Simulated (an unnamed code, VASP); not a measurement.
# Te2Pt: VASP beside the unnamed code, part 2 of 2

Wanted: the spread between two codes on one cell, functional and k mesh. Of the first pair: The structure shown is the start of the unnamed-code relaxation below; VASP solves that cell, so the two are compared at the walk's first step.

VASP 6.6.1 and the unnamed code.

So far. Step 3 (VASP: single point, PBE, start cell, pair 1): The run ends at a pressure of -1.87 GPa, with forces up to 1.8 eV/Å. Step 6 (VASP: single point, PBE, relaxed cell, pair 2): The run ends at a pressure of -0.03 GPa, with forces up to 0.019 eV/Å.

## Step 8: unnamed code: relaxation, PBE

Level of this step: the unnamed code beside VASP: Kohn-Sham DFT, plane waves, PBE (unnamed code).

The two programs are compared at the cell with which this relaxation starts, whose forces are those of its first step.

The structure compared here is the start of the unnamed-code relaxation; VASP solves that cell, so the two are compared at the walk's first step.

input.yaml reads:

```yaml
crystal:
  lattice:
    - [3.8681101695, 0.0, 0.0]
    - [-1.9340550848, 3.3498816714, 0.0]
    - [0.0, 0.0, 31.0]
  atoms:
    - { symbol: Pt, position: [0.3333333333, 0.6666666667, 0.3225806452] }
    - { symbol: Te, position: [0.6666666667, 0.3333333333, 0.3733643504] }
    - { symbol: Te, position: [0.6666666667, 0.3333333333, 0.2717969399] }
  periodic: [true, true, false]
kpoints:
  mp_grid: { grid: [12, 12, 1] }
hamiltonian:
  xc: pbe
  pseudopotentials: { kind: paw, paw: { folder: soft_1 } }
scf:
  occupations: { method: gaussian, width: 0.1 }
output:
  forces: true
  stress: true
  eigenvalues: true
  write_density: true
  write_potential: true
  elf: true
  volumetric_format: npy
relax:
  adjacent_minimum: "off"
  f_tol: 0.005
  max_steps: 80
  cell: { stress_2d_tol: 0.02 }
```

Run with:

```bash
$ dft run input.yaml --threads 4 --pin off --max-ram 16384MiB --backend cpu --events-out ev --progress --plain --runs-dir out
```

Numbers of over 12 decimals in the logs are rounded to 6 here.

The log of the run:

```text
[...]
Crystal: 3 atoms, lattice volume = 401.689 Å³
Basis set: ecut = 420 eV, 7903 PW (Γ), exchange–correlation on 54×54×432 points (8 copies of the dense FFT grid, shifted against one another)
Bands: 30, of which v1, the nominal top of the filled ones, is band 25 counted from 1 (24 counted from 0)
Symmetry: 12 space group operations
[...]
° read free of the cell's end (the report's vacuum.weakly_bound_levels)
--- Relaxed structure (5 steps of the walk, 4 accepted, 1 SCFs on fresh bases) ---
[...]
cell:  # Å, volume = 408.9952 Å³
    - [3.903130, 2.912882602312664e-11, 0.0]
    - [-1.951565, 3.380209, 0.0]
    - [0.0, 0.0, 31.0]
  atoms:
    - { symbol: Pt, position: [0.333333, 0.666667, 0.322581] }
    - { symbol: Te, position: [0.666667, 0.333333, 0.372476] }
    - { symbol: Te, position: [0.666667, 0.333333, 0.272685] }
[key lines of the parts left out:]
SCF converged after 8 iterations
Free energy (F): -26485.011951 eV
Fermi energy:    -4.071858 eV
P = ½ c Tr σ = 0.0012 N/m
```

The job ended after 51 s (4 threads of Arm Neoverse V1, shared host; peak memory 0.77 GiB).

## Step 9: VASP: single point, PBE, start cell, pair 3

The same cell, functional, mesh and smearing now go to VASP, with its own data sets.

INCAR reads:

```
SYSTEM = Te2Pt
PREC = Accurate
ENCUT = 400
EDIFF = 1E-06
NELM = 120
ISMEAR = 0
SIGMA = 0.1
LREAL = .FALSE.
ALGO = Normal
GGA = PE
NBANDS = 17
LASPH = .TRUE.
LORBIT = 11
LWAVE = .FALSE.
LCHARG = .FALSE.
ISIF = 2
LDIPOL = .TRUE.
IDIPOL = 3
DIPOL = 0.5 0.5 0.323
LVHAR = .TRUE.
GGA_COMPAT = .FALSE.
NELMDL = -8
KPAR = 2
```

POSCAR reads:

```
Te2Pt
1.0
    3.8681100000      0.0000000000      0.0000000000
   -1.9340550000      3.3498820000      0.0000000000
    0.0000000000      0.0000000000     31.0000000000
Pt Te
1 2
Direct
    0.3333332338      0.6666664677      0.3225806452
    0.6666666169      0.3333332338      0.3733643548
    0.6666666169      0.3333332338      0.2717969355
```

KPOINTS reads:

```
Automatic mesh
0
Gamma
12 12 1
0 0 0
```

Potentials, in the order of the species: Pt and Te (PBE family, release 64).

Run with:

```bash
$ mpirun -np 2 vasp_std
```

The log of the run:

```text
[... set-up lines as in an earlier step ...]
 entering main loop
       N       E                     dE             d eps       ncg     rms          rms(c)
DAV:   1     0.147375998890E+03    0.14738E+03   -0.57232E+03   646   0.725E+02
DAV:   2     0.430447522681E+01   -0.14307E+03   -0.13647E+03  1050   0.137E+02
DAV:   3    -0.125808464046E+02   -0.16885E+02   -0.16699E+02   805   0.582E+01
DAV:   4    -0.129263774979E+02   -0.34553E+00   -0.34474E+00   954   0.986E+00
[...]
DAV:  20    -0.125911482964E+02   -0.18337E-04   -0.12854E-06   613   0.363E-03    0.211E-03
DAV:  21    -0.125911604009E+02   -0.12105E-04   -0.76172E-07   570   0.176E-03    0.157E-03
DAV:  22    -0.125911601844E+02    0.21645E-06   -0.14260E-08   640   0.702E-04
   1 F= -.12591160E+02 E0= -.12584502E+02  d E =-.133173E-01
```

Parts of OUTCAR (step 9):

```text
  Total        0.1599107      0.1599107     -0.4404991      0.0000000      0.0000000     -0.0000000
  in kB        0.6378199      0.6378201     -1.7569752      0.0000000      0.0000000     -0.0000000
  external PRESSURE =      -0.1604451 kB  Pullay stress =       0.0000000 kB

 POSITION                                       TOTAL-FORCE (eV/Angst)
 -----------------------------------------------------------------------------------
     -0.00000      2.23325     10.00000         0.000000      0.000000     -0.000000
      1.93406      1.11663     11.57429        -0.000000     -0.000000     -0.134503
      1.93406      1.11663      8.42571        -0.000000     -0.000000      0.134503
 -----------------------------------------------------------------------------------
    total drift:                                0.000000      0.000407     -0.000055

  FREE ENERGIE OF THE ION-ELECTRON SYSTEM (eV)
  ---------------------------------------------------
  free  energy   TOTEN  =       -12.5911601844 eV

  energy  without entropy=      -12.5778428857  energy(sigma->0) =      -12.58450154

[... 3 further parts left out ...]
[key lines of the parts left out:]
E-fermi :  -1.7823
```

The run ends at a pressure of -0.02 GPa, with forces up to 0.13 eV/Å.

## Step 10: Side by side

What differs besides the data sets and the points named for the pairs above, as far as they apply: the data sets hold 50 valence electrons in the unnamed code (on its PAW soft_1 files) and 22 in VASP; the cutoff is 420 eV in the unnamed code and 400 eV in VASP. Total energies have different zeros and are not compared.

Forces (eV/Å; atoms numbered as in POSCAR):

| atom | unnamed code x, y, z | VASP x, y, z |
| --- | --- | --- |
| Pt1 | 0.000, 0.000, 0.000 | 0.000, 0.000, 0.000 |
| Te2 | 0.000, 0.000, -0.115 | 0.000, 0.000, -0.135 |
| Te3 | 0.000, 0.000, 0.115 | 0.000, 0.000, 0.135 |

The forces differ by 9.2 meV/Å r.m.s., which is 14.6 % of the r.m.s. force of 0.063 eV/Å (both taken over all components). Where the cell holds vacuum, a pressure given here is an average over it and none of the material.

## Step 11: What came out

| Quantity | Value |
| --- | --- |
| r.m.s. force difference (single point, PBE, start cell, pair 1) | 0.98 % of the r.m.s. force |
| r.m.s. force difference (single point, PBE, relaxed cell, pair 2) | 8.9 meV/Å |
| r.m.s. force difference (single point, PBE, start cell, pair 3) | 9.2 meV/Å |

**Reading.** The r.m.s. force difference is 9.2 meV/Å (single point, PBE, start cell, pair 3), within the 12 meV/Å picked in this series as the mark of a large difference. The data sets hold unlike numbers of valence electrons (50 in the unnamed code and 22 in VASP), so part of the differences may come from the potentials. 2 further pairs of this series are not shown here. Such differences can come from data sets, numerical settings and the points named under the comparisons, not from the functional's error against experiment.

[Lines on the potential files, build, host, timing and source positions are cut from VASP's logs without a mark.]

[Logs are printed without paths, hosts, clocks, repeated set-up lines and the standing remarks that a program may print on its own settings, such as how far it seeks lower states.]

[Hosts, paths, dates, database ids (printed as entryN), source tags and the programs' standing remarks are cut or masked in the printed files.]

[VASP runs that did not converge can be left out without a line of their own.]
